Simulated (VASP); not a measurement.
OSZICAR of a VASP run on Mg₂Ge (antifluorite):

### OSZICAR
```
       N       E                     dE             d eps       ncg     rms          rms(c)
DAV:   1     0.823529473080E+02    0.82353E+02   -0.92020E+03   426   0.232E+03
DAV:   2     0.234958148025E+01   -0.80003E+02   -0.77501E+02   426   0.456E+02
DAV:   3    -0.846684561555E+01   -0.10816E+02   -0.10630E+02   511   0.102E+02
DAV:   4    -0.881056694354E+01   -0.34372E+00   -0.34359E+00   476   0.191E+01
DAV:   5    -0.881847504502E+01   -0.79081E-02   -0.79075E-02   530   0.320E+00    0.320E+00
DAV:   6    -0.840781489906E+01    0.41066E+00   -0.59713E-01   511   0.434E+00    0.167E+00
DAV:   7    -0.832651841658E+01    0.81296E-01   -0.28923E-01   516   0.378E+00    0.546E-01
DAV:   8    -0.832772930274E+01   -0.12109E-02   -0.20852E-02   501   0.237E+00    0.125E-01
DAV:   9    -0.832762145012E+01    0.10785E-03   -0.13943E-03   506   0.735E-01    0.247E-02
DAV:  10    -0.832765160835E+01   -0.30158E-04   -0.66347E-05   466   0.729E-02    0.121E-02
DAV:  11    -0.832765852691E+01   -0.69186E-05   -0.13138E-05   466   0.317E-02    0.241E-03
DAV:  12    -0.832765882839E+01   -0.30148E-06   -0.14810E-06   516   0.117E-02    0.165E-03
DAV:  13    -0.832765841411E+01    0.41428E-06   -0.27332E-07   443   0.591E-03    0.381E-04
DAV:  14    -0.832765836272E+01    0.51389E-07   -0.19347E-08   288   0.118E-03
   1 F= -.83276584E+01 E0= -.83276403E+01  d E =-.360859E-04
```

Problem. Which electronic solver shows in the log?

Solution. It is blocked Davidson (ALGO = Normal, or the opening steps of other solvers). The INCAR had ALGO = Normal.

Problem. Can the final energy be trusted as converged?

Solution. The calculation finished and met its thresholds. It stopped with EDIFF = 1E-7, NELM = 100 (PBE GGA, plane waves, VASP's PBE PAW potentials (set 64)).

The compound is Mg2Ge in the antifluorite structure. This cell is one point of a volume scan, at 1.03 of the reference volume.
